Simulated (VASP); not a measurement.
Level of theory: PBE GGA, VASP's PBE PAW potentials (set 64) (plane waves; VASP).

A VASP calculation is set up with these files.

### KPOINTS
```
kpoints
0
G
 1 1 1
```

**POSCAR**
```
C62Si
1.0
  7.1465551590   0.0000000000   0.0000000000
  0.0000000000   7.1465551590   0.0000000000
  0.0000000000   0.0000000000   7.1465551590
C Si
62 1
Cartesian
  3.5957249093   0.0281645739   0.0221900538
  4.4684550787   0.8772539389   0.8639541997
  5.3557356345   1.7807714680   0.0013649920
  6.2519350911   2.6832884793   0.8959278875
  5.3755959113   0.0127637475   1.7938353708
  6.2487906068   0.8806414060   2.7084372069
 -0.0099908841  -0.0169016030  -0.0260992194
  0.9223415554   0.8709506772   0.8826281484
  1.7608468722   1.7700945146  -0.0063961669
  2.7037705064   2.6706676629   0.9224559003
  3.5449486348   3.5643658252  -0.0071537017
  4.4824766199   4.4929749095   0.8824852173
  5.3558571259   5.3461020781   0.0180950777
  6.2615472078   6.2273080620   0.8995511910
  1.8044051259  -0.0281288411   1.7839588316
  2.6973957792   0.9226845900   2.6850036526
  3.5455632386   1.7834156934   1.7678933756
  5.3620889220   3.5492580076   1.8005316930
  6.2796637251   4.4932393320   2.6724257155
  3.5790305564   0.0097336081   3.5739136229
  4.4648460684   0.8637969755   4.4406263929
  5.3560000570   1.7825223740   3.5543963808
  6.2550224029   2.6859112651   4.4798752739
  5.3482817775  -0.0057458303   5.3793192665
  6.2584741891   0.9057329612   6.2538718075
  0.0198388371   3.5865415859   0.0220113899
  0.8754958863   4.4544907099   0.8918686442
  1.7862528758   5.3663911482   0.0191670609
  2.6816233320   6.2796351389   0.9067477720
 -0.0193099920   1.7938353708   1.7903835847
  0.9091490146   2.6983891504   2.6678519202
  1.7649061155   3.5814175058   1.7570877842
  2.6973028740   4.4667184658   2.7098379317
  3.6023712056   5.3435150252   1.8076711016
  4.4853995610   6.2373775582   2.6893844909
  0.0286791259   0.0139214894   3.5489721454
  0.8933551277   0.8910539369   4.4365885893
  1.8160254246   1.8093362489   3.5562830713
  2.6862900325   2.6782715976   4.4581283065
  4.4683550269   4.4704918469   4.4866430616
  5.3336384859   5.3663125361   3.5734919762
  6.2328180560   6.2319247366   4.4748798318
  1.8096506974  -0.0280788152   5.3555927034
  2.7026699369   0.8919043770   6.2452745017
  3.5576909427   1.7594818801   5.3403919806
  4.4700130277   2.6817662631   6.2558942826
  5.3478386910   3.5952389435   5.3807700172
  6.2511775562   4.4817047920   6.2702802982
 -0.0079255297   5.3405206185   1.7717882481
  0.8775183614   6.2467395455   2.6503357135
 -0.0131711012   3.5755073047   3.5686537583
  0.8952346717   4.4810258692   4.4925175299
  1.7761833796   5.3461235178   3.5718482685
  2.6865473085   6.2344403241   4.4382251504
 -0.0177949223   1.7713165755   5.3560929622
  0.9011877521   2.6680234375   6.2818148382
  1.8089503350   3.5805313330   5.3501756146
  2.6601050544   4.4761947980   6.2661853221
  3.5471997997   5.3764534979   5.3832784581
  4.4745439437   6.2654563734   6.2750827832
  0.0269710992   5.3510117615   5.3334240893
  0.8819563722   6.2334540994   6.2456675622
  3.5809172470   3.5561687264   3.5523024401
```

INCAR:
```
! general
SYSTEM = C62Si
PREC   = Normal
ENCUT  = 400
LREAL  = Auto
LASPH  = .True.   ! aspherical one-centre terms
ISYM   = 0

! electronic loop
EDIFF  = 1E-5
NELM   = 100
NELMIN = 4
ALGO   = Fast   ! Davidson, then RMM-DIIS

! smearing
ISMEAR = 0   ! Gaussian
SIGMA  = 0.05   ! width (eV)

! functional
GGA    = PE

! ions
IBRION = 2
NSW    = 60   ! most ionic steps
ISIF   = 2
EDIFFG = -0.03

! output
LWAVE  = .False.
LCHARG = .False.
```

POTCAR, in this order: C Si (PBE.64 set). Program: vasp_gam.

The resulting files:

**OSZICAR**
```
...
       N       E                     dE             d eps       ncg     rms          rms(c)
DAV:   1    -0.558643559074E+03   -0.78039E+00   -0.11512E+02   316   0.300E+01    0.278E+00
RMM:   2    -0.558713220802E+03   -0.69662E-01   -0.17809E+00   316   0.376E+00    0.171E+00
RMM:   3    -0.558746461194E+03   -0.33240E-01   -0.33498E-01   321   0.140E+00    0.193E+00
RMM:   4    -0.558709384185E+03    0.37077E-01   -0.73589E-02   320   0.609E-01    0.687E-01
RMM:   5    -0.558709609395E+03   -0.22521E-03   -0.26140E-02   318   0.359E-01    0.364E-01
RMM:   6    -0.558710140892E+03   -0.53150E-03   -0.68437E-03   327   0.174E-01    0.351E-01
RMM:   7    -0.558709221278E+03    0.91961E-03   -0.15024E-03   317   0.860E-02    0.996E-02
RMM:   8    -0.558709224071E+03   -0.27927E-05   -0.58665E-04   318   0.506E-02    0.328E-02
RMM:   9    -0.558709217857E+03    0.62141E-05   -0.95054E-05   302   0.223E-02
   7 F= -.55870922E+03 E0= -.55868173E+03  d E =-.846051E+00
       N       E                     dE             d eps       ncg     rms          rms(c)
DAV:   1    -0.558710053650E+03   -0.82958E-03   -0.12391E-01   368   0.981E-01    0.810E-02
RMM:   2    -0.558710112295E+03   -0.58646E-04   -0.18296E-03   316   0.119E-01    0.473E-02
RMM:   3    -0.558710156585E+03   -0.44290E-04   -0.36508E-04   323   0.454E-02    0.683E-02
RMM:   4    -0.558710120448E+03    0.36137E-04   -0.79197E-05   294   0.197E-02    0.188E-02
RMM:   5    -0.558710120421E+03    0.26974E-07   -0.22280E-05   199   0.108E-02
   8 F= -.55871012E+03 E0= -.55868262E+03  d E =-.846954E+00
       N       E                     dE             d eps       ncg     rms          rms(c)
DAV:   1    -0.558908305186E+03   -0.19818E+00   -0.73282E+01   324   0.240E+01    0.234E+00
RMM:   2    -0.558960944403E+03   -0.52639E-01   -0.12245E+00   316   0.311E+00    0.144E+00
RMM:   3    -0.558977371692E+03   -0.16427E-01   -0.21080E-01   321   0.116E+00    0.154E+00
RMM:   4    -0.558955793729E+03    0.21578E-01   -0.45131E-02   317   0.498E-01    0.480E-01
RMM:   5    -0.558955555040E+03    0.23869E-03   -0.17041E-02   318   0.295E-01    0.159E-01
RMM:   6    -0.558955881227E+03   -0.32619E-03   -0.38533E-03   333   0.134E-01    0.174E-01
RMM:   7    -0.558955636388E+03    0.24484E-03   -0.65402E-04   317   0.591E-02    0.690E-02
RMM:   8    -0.558955632221E+03    0.41666E-05   -0.59931E-04   316   0.471E-02    0.243E-02
RMM:   9    -0.558955613175E+03    0.19046E-04   -0.85258E-05   289   0.218E-02    0.110E-02
RMM:  10    -0.558955613135E+03    0.40685E-07   -0.28013E-05   217   0.108E-02
   9 F= -.55895561E+03 E0= -.55892793E+03  d E =-.245493E+00
       N       E                     dE             d eps       ncg     rms          rms(c)
DAV:   1    -0.559006991006E+03   -0.51378E-01   -0.64906E+00   324   0.714E+00    0.652E-01
RMM:   2    -0.559011913668E+03   -0.49227E-02   -0.10762E-01   316   0.918E-01    0.498E-01
RMM:   3    -0.559012845605E+03   -0.93194E-03   -0.18215E-02   322   0.341E-01    0.457E-01
RMM:   4    -0.559010947187E+03    0.18984E-02   -0.40565E-03   317   0.150E-01    0.129E-01
RMM:   5    -0.559010952440E+03   -0.52528E-05   -0.13618E-03   319   0.844E-02    0.387E-02
RMM:   6    -0.559010965542E+03   -0.13102E-04   -0.26892E-04   329   0.365E-02    0.207E-02
RMM:   7    -0.559010969196E+03   -0.36539E-05   -0.47583E-05   239   0.159E-02
  10 F= -.55901097E+03 E0= -.55898337E+03  d E =-.300849E+00
       N       E                     dE             d eps       ncg     rms          rms(c)
DAV:   1    -0.559032574706E+03   -0.21609E-01   -0.15265E+01   344   0.112E+01    0.871E-01
RMM:   2    -0.559056443325E+03   -0.23869E-01   -0.27988E-01   316   0.152E+00    0.888E-01
RMM:   3    -0.559053141674E+03    0.33017E-02   -0.39019E-02   319   0.531E-01    0.478E-01
RMM:   4    -0.559050586550E+03    0.25551E-02   -0.11155E-02   317   0.245E-01    0.168E-01
RMM:   5    -0.559050712334E+03   -0.12578E-03   -0.29668E-03   325   0.126E-01    0.722E-02
RMM:   6    -0.559050764165E+03   -0.51831E-04   -0.55083E-04   325   0.539E-02    0.894E-02
RMM:   7    -0.559050701845E+03    0.62320E-04   -0.18578E-04   316   0.296E-02    0.165E-02
RMM:   8    -0.559050701283E+03    0.56155E-06   -0.32420E-05   223   0.137E-02
  11 F= -.55905070E+03 E0= -.55902284E+03  d E =-.397321E-01
       N       E                     dE             d eps       ncg     rms          rms(c)
DAV:   1    -0.559065087187E+03   -0.14385E-01   -0.18934E+00   336   0.394E+00    0.306E-01
RMM:   2    -0.559068038356E+03   -0.29512E-02   -0.34674E-02   316   0.536E-01    0.326E-01
RMM:   3    -0.559067622772E+03    0.41558E-03   -0.48623E-03   320   0.187E-01    0.173E-01
RMM:   4    -0.559067282638E+03    0.34013E-03   -0.14151E-03   317   0.870E-02    0.585E-02
RMM:   5    -0.559067297215E+03   -0.14577E-04   -0.36205E-04   322   0.446E-02    0.241E-02
RMM:   6    -0.559067295916E+03    0.12986E-05   -0.67441E-05   280   0.195E-02
  12 F= -.55906730E+03 E0= -.55903953E+03  d E =-.563267E-01
       N       E                     dE             d eps       ncg     rms          rms(c)
DAV:   1    -0.559073806735E+03   -0.65095E-02   -0.16874E+00   336   0.376E+00    0.302E-01
RMM:   2    -0.559076992289E+03   -0.31856E-02   -0.26806E-02   316   0.456E-01    0.440E-01
RMM:   3    -0.559075496915E+03    0.14954E-02   -0.43611E-03   319   0.168E-01    0.139E-01
RMM:   4    -0.559075313032E+03    0.18388E-03   -0.11113E-03   317   0.785E-02    0.536E-02
RMM:   5    -0.559075325706E+03   -0.12674E-04   -0.31299E-04   326   0.391E-02    0.211E-02
RMM:   6    -0.559075331005E+03   -0.52997E-05   -0.51990E-05   242   0.161E-02
  13 F= -.55907533E+03 E0= -.55904751E+03  d E =-.803509E-02
       N       E                     dE             d eps       ncg     rms          rms(c)
DAV:   1    -0.559075676457E+03   -0.35075E-03   -0.54906E-02   368   0.678E-01    0.547E-02
RMM:   2    -0.559075782039E+03   -0.10558E-03   -0.83472E-04   316   0.797E-02    0.839E-02
RMM:   3    -0.559075726657E+03    0.55382E-04   -0.13811E-04   319   0.297E-02    0.246E-02
RMM:   4    -0.559075720874E+03    0.57832E-05   -0.33363E-05   214   0.138E-02
  14 F= -.55907572E+03 E0= -.55904789E+03  d E =-.842496E-02
       N       E                     dE             d eps       ncg     rms          rms(c)
DAV:   1    -0.559077317269E+03   -0.15906E-02   -0.43831E-01   336   0.190E+00    0.167E-01
RMM:   2    -0.559078235728E+03   -0.91846E-03   -0.69852E-03   316   0.229E-01    0.254E-01
RMM:   3    -0.559077685586E+03    0.55014E-03   -0.11568E-03   319   0.856E-02    0.714E-02
RMM:   4    -0.559077641070E+03    0.44516E-04   -0.35296E-04   317   0.429E-02    0.264E-02
RMM:   5    -0.559077646692E+03   -0.56227E-05   -0.80532E-05   294   0.200E-02
  15 F= -.55907765E+03 E0= -.55904973E+03  d E =-.192582E-02
       N       E                     dE             d eps       ncg     rms          rms(c)
DAV:   1    -0.559077714972E+03   -0.73902E-04   -0.12313E-02   368   0.319E-01    0.288E-02
RMM:   2    -0.559077739752E+03   -0.24780E-04   -0.18958E-04   316   0.374E-02    0.471E-02
RMM:   3    -0.559077719441E+03    0.20311E-04   -0.32543E-05   215   0.141E-02    0.108E-02
RMM:   4    -0.559077717744E+03    0.16974E-05   -0.11149E-05   183   0.742E-03
  16 F= -.55907772E+03 E0= -.55904983E+03  d E =-.199687E-02
       N       E                     dE             d eps       ncg     rms          rms(c)
DAV:   1    -0.559078162431E+03   -0.44299E-03   -0.71874E-02   336   0.766E-01    0.113E-01
RMM:   2    -0.559078690060E+03   -0.52763E-03   -0.17500E-03   316   0.990E-02    0.235E-01
RMM:   3    -0.559078130352E+03    0.55971E-03   -0.35710E-04   317   0.434E-02    0.294E-02
RMM:   4    -0.559078132828E+03   -0.24756E-05   -0.94698E-05   298   0.210E-02
  17 F= -.55907813E+03 E0= -.55905017E+03  d E =-.415084E-03
```

File OUTCAR:
```
------------------------ aborting loop because EDIFF is reached ----------------------------------------
  FORCE on cell =-STRESS in cart. coord.  units (eV):
  Direction    XX          YY          ZZ          XY          YZ          ZX
  --------------------------------------------------------------------------------------
  Total        2.3898836      3.6239603      3.6584421     13.7056054    -14.1040804     13.7286126
  in kB       10.4905217     15.9075671     16.0589270     60.1614860    -61.9106136     60.2624774
  external PRESSURE =      14.1523386 kB  Pullay stress =       0.0000000 kB
  volume of cell :      365.00
      direct lattice vectors                 reciprocal lattice vectors
     7.146555159  0.000000000  0.000000000     0.139927556  0.000000000  0.000000000
     0.000000000  7.146555159  0.000000000     0.000000000  0.139927556  0.000000000
     0.000000000  0.000000000  7.146555159     0.000000000  0.000000000  0.139927556
 POSITION                                       TOTAL-FORCE (eV/Angst)
 -----------------------------------------------------------------------------------
      3.56127      0.00287      0.00491         0.009870      0.005866     -0.001933
      4.43731      0.93151      0.93345        -0.005705     -0.003479      0.001386
      5.33909      1.80705      0.02999         0.006674      0.006828      0.004483
      6.21478      2.71033      0.93376        -0.005301      0.003968     -0.001736
      5.33907      0.02791      1.80921         0.004754      0.011333     -0.003290
      6.21473      0.93194      2.71230        -0.007220     -0.003415      0.004789
      7.13696      0.00898      0.01102         0.011851     -0.002370     -0.005205
      0.86705      0.90616      0.90833        -0.007161     -0.005550     -0.008564
      1.76208      1.78133      7.14162         0.004420      0.001718     -0.004995
      2.64015      2.68113      0.87974        -0.008496      0.001500      0.000308
      3.56971      3.57733      7.14583        -0.000162     -0.014013     -0.013057
      4.46679      4.50848      0.87821        -0.004633      0.010290      0.002188
      5.36391      5.38407      7.14081         0.010524     -0.004621      0.005434
      6.24141      6.27963      0.90789        -0.003904      0.000659     -0.004966
      1.76210      7.13938      1.78336         0.002750      0.005675     -0.004279
      2.64012      0.87790      2.68300        -0.007624     -0.010223      0.003435
      3.46172      1.77604      1.77798         0.005006      0.016434      0.009425
      5.36422      3.68429      1.78079         0.011158     -0.018620     -0.000094
      6.26939      4.50728      2.68261        -0.004339      0.017233      0.006652
      3.56965      7.14377      3.57899        -0.000273     -0.003826     -0.002258
      4.46685      0.87641      4.51036        -0.009586      0.000577      0.004068
      5.36395      1.77942      3.68600         0.019625     -0.003953     -0.012307
      6.26964      2.68086      4.50948        -0.011946      0.004198      0.004457
      5.36387      7.13895      5.38568         0.009317      0.008173      0.002751
      6.24145      0.90596      6.28166        -0.005350     -0.009446     -0.002558
      7.14169      3.58338      0.00556         0.009584     -0.008717     -0.005200
      0.87667      4.48111      0.88235        -0.012029      0.016128      0.006032
      1.78835      5.35730      7.13199        -0.006763      0.007300      0.007900
      2.66525      6.27108      0.88163        -0.005770     -0.003498      0.003829
      7.11685      1.80757      1.80967         0.012073      0.003601     -0.003395
      0.88020      2.68728      2.68921        -0.001351     -0.005407     -0.003813
      1.75928      3.58285      1.75798         0.014050     -0.013355      0.005307
      2.66499      4.48469      2.58162        -0.016469      0.006262     -0.009781
      3.56249      5.38796      1.75690         0.006160     -0.012197      0.008807
      4.45926      6.26725      2.68872         0.006174     -0.005183     -0.002682
      7.14154      0.00361      3.58510         0.011997      0.002089     -0.003262
      0.87660      0.88038      4.48336        -0.011330     -0.000285      0.003835
      1.75937      1.75588      3.58467         0.009202      0.014740     -0.006150
      2.66478      2.57971      4.48684        -0.009441     -0.015376     -0.001801
      4.56809      4.48732      4.48947        -0.002818      0.001068     -0.007234
      5.38922      5.38640      3.58414         0.005981     -0.007533      0.001274
      6.26711      6.27066      4.48412        -0.008567      0.002318     -0.002681
      1.78827      7.13003      5.35934        -0.002575      0.008803      0.007220
      2.66511      0.87963      6.27313        -0.000500      0.005040     -0.002833
      3.56252      1.75503      5.38976         0.004301      0.009695     -0.004890
      4.45948      2.68691      6.26922         0.002731     -0.006405     -0.003425
      5.38940      3.58250      5.38829         0.006920     -0.004003     -0.000557
      6.26730      4.48252      6.27256        -0.011646     -0.004988      0.002010
      0.00645      5.38297      1.78406         0.003379      0.000176     -0.008318
      0.88735      6.26024      2.68235        -0.001939     -0.011231      0.003278
      0.00141      3.57701      3.57869         0.017873     -0.015183     -0.003294
      0.91206      4.45586      4.45766        -0.009690      0.009547      0.007668
      1.81417      5.33193      3.55486         0.008670      0.000900      0.009766
      2.69043      6.23549      4.45801        -0.008422     -0.002005      0.004482
      0.00644      1.78211      5.38501         0.006417     -0.001369      0.001157
      0.88745      2.68053      6.26226        -0.007050     -0.001324     -0.007856
      1.81448      3.55301      5.33354        -0.000866      0.008828      0.012031
      2.69051      4.45599      6.23756        -0.005888      0.009865     -0.009634
      3.59246      5.33176      5.33360        -0.009577      0.001056      0.008978
      4.46754      6.26072      6.26254        -0.001517     -0.005565     -0.004205
      0.01574      5.35749      5.35911         0.007843      0.000594      0.010035
      0.89310      6.25400      6.25603        -0.023242      0.011348      0.007140
      4.01401      3.13252      3.13404         0.009846     -0.010675     -0.003874
 -----------------------------------------------------------------------------------
    total drift:                                0.020448     -0.018869     -0.024462
  FREE ENERGIE OF THE ION-ELECTRON SYSTEM (eV)
  ---------------------------------------------------
  free  energy   TOTEN  =      -559.0781328276 eV

  energy  without entropy=     -559.0221977222  energy(sigma->0) =     -559.05016527

 reached required accuracy - stopping structural energy minimisation
```
(Selected blocks of OUTCAR.)

**CONTCAR**
```
C62Si
   1.00000000000000
     7.1465551590000000    0.0000000000000000    0.0000000000000000
     0.0000000000000000    7.1465551590000000    0.0000000000000000
     0.0000000000000000    0.0000000000000000    7.1465551590000000
  C               Si
    62     1
Direct
     0.4983196435133276    0.0004013979048765    0.0006872054046497
     0.6209022324013409    0.1303437934124884    0.1306154961993658
     0.7470854902787711    0.2528567371989962    0.0041957742429777
     0.8696194934262846    0.3792502185098871    0.1306593646461581
     0.7470836785763182    0.0039056911425509    0.2531586563117660
     0.8696122019653735    0.1304042231512960    0.3795253424138230
     0.9986577483184731    0.0012571577790972    0.0015421670589412
     0.1213235604070064    0.1267973454949646    0.1270999001482228
     0.2465630032616987    0.2492568623402430    0.9993091488795334
     0.3694304061047264    0.3751639321121246    0.1230994056749237
     0.4995003161709926    0.5005664043038284    0.9998982223732774
     0.6250273706096028    0.6308609154423219    0.1228858291706841
     0.7505584867700245    0.7533804194243912    0.9991956967383154
     0.8733448536715001    0.8786932590207619    0.1270388589791928
     0.2465668353508573    0.9989965752828733    0.2495410337195026
     0.3694249786799462    0.1228419928005473    0.3754250611014803
     0.4843901612242444    0.2485173917840224    0.2487890880864992
     0.7506028902857139    0.5155341783115714    0.2491812027051650
     0.8772598294076700    0.6306927057689004    0.3753713584367552
     0.4994928825293327    0.9996104451596538    0.5007998845848025
     0.6250348423073089    0.1226343453151293    0.6311234886934074
     0.7505649568863909    0.2489894447770806    0.5157725806732258
     0.8772949416707481    0.3751263050089054    0.6310010654273125
     0.7505535379888163    0.9989363067961563    0.7536045238495126
     0.8733506853415585    0.1267682125024251    0.8789772030544427
     0.9993186110749684    0.5014138300258660    0.0007784624644208
     0.1226699484952924    0.6270314369869180    0.1234645628610262
     0.2502396996900739    0.7496340769438925    0.9979617752123530
     0.3729422952239111    0.8774963327283125    0.1233637659899244
     0.9958429503965196    0.2529290337701144    0.2532223980516731
     0.1231636176233248    0.3760239268783359    0.3762951603410876
     0.2461714904736483    0.5013399818815860    0.2459900132186284
     0.3729052656338854    0.6275320128948502    0.3612402144118682
     0.4984899094916536    0.7539242710194828    0.2458384328583148
     0.6239738463793362    0.8769605080951859    0.3762253601087945
     0.9992981778085497    0.0005054552549124    0.5016537205182621
     0.1226603033236343    0.1231898247185757    0.6273456876798453
     0.2461847183147124    0.2456959955637212    0.5015936849990050
     0.3728756136569053    0.3609731060943610    0.6278332015574613
     0.6392014103141939    0.6278995489829468    0.6282004743281951
     0.7541004108136420    0.7537058410433883    0.5015192696967368
     0.8769420576412622    0.8774385741746803    0.6274517744568811
     0.2502284452806265    0.9976883251364604    0.7499193615635096
     0.3729220536224742    0.1230839390245560    0.8777836258422533
     0.4984951801266886    0.2455770874993909    0.7541762833574303
     0.6240034438415304    0.3759723564944190    0.8772368317799234
     0.7541261605281605    0.5012901569621532    0.7539701813796005
     0.8769686734481081    0.6272283289688885    0.8777037910311710
     0.0009022339899354    0.7532252675727197    0.2496396313311041
     0.1241650561721325    0.8759802057457567    0.3753350242106289
     0.0001975230159132    0.5005224317438176    0.5007577162137234
     0.1276222533210627    0.6234970632963597    0.6237490748409263
     0.2538521711287806    0.7460840295209314    0.4974229040165584
     0.3764653204799944    0.8725166129168179    0.6237990235813157
     0.0009013482173825    0.2493661078323605    0.7535116295529924
     0.1241780692789145    0.3750799894103881    0.8762631281097358
     0.2538950671965149    0.4971635182323620    0.7463097342607842
     0.3764769340276600    0.6235158246026936    0.8728062388364203
     0.5026838068066070    0.7460600463951731    0.7463176691175759
     0.6251322495817409    0.8760479131900555    0.8763016991754367
     0.0022029573583957    0.7496605970316380    0.7498865315220435
     0.1249688884606472    0.8751069527001195    0.8753903649324840
     0.5616708106131719    0.4383262279207197    0.4385380380159923
```

At this cut-off the stress carries a Pulay error, which pulls relaxed volumes low. The supercell is sampled at Γ alone, which is coarse: total energies, pressure and levels can be off, energies of defects by several tenths of an eV.

The cell is a supercell with a defect, built from C (diamond): Si on a C site next to a C vacancy. On relaxing, the Si leaves its site and ends midway between the two empty C sites (the split-vacancy structure). The run is not spin-polarised, so no state with unpaired spins was tried.
